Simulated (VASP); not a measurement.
Energy against volume of MnAs (NiAs type). Level of theory: rev-vdW-DF2, VASP's PBE PAW potentials (set 64) (plane waves; VASP). Run with 520 eV cut-off, 10×10×6 Γ-centred mesh, first-order Methfessel-Paxton smearing of 0.10 eV, potentials Mn_pv As.

Shape and ions are relaxed at each volume.

| V (Å³/atom) | E (eV/atom) |
|---|---|
| 15.023 | -4.98704 |
| 15.487 | -4.98818 |
| 15.952 | -4.98231 |
| 16.417 | -4.97028 |

Question: Fit these four points and predict the energy of the run at 14.558 Å³/atom.

Answer: A cubic in V^(−2/3), the third-order Birch-Murnaghan form, passes through the four points with V0 = 15.32 Å³/atom and B0 = 83 GPa, and gives -4.9779 eV/atom there. The run gave -4.9760 eV/atom, +1.9 meV/atom from the fit; all five points give B0 = 92 GPa.

The compound is MnAs in the NiAs type structure. It was relaxed first, which changed the volume by -10 %.
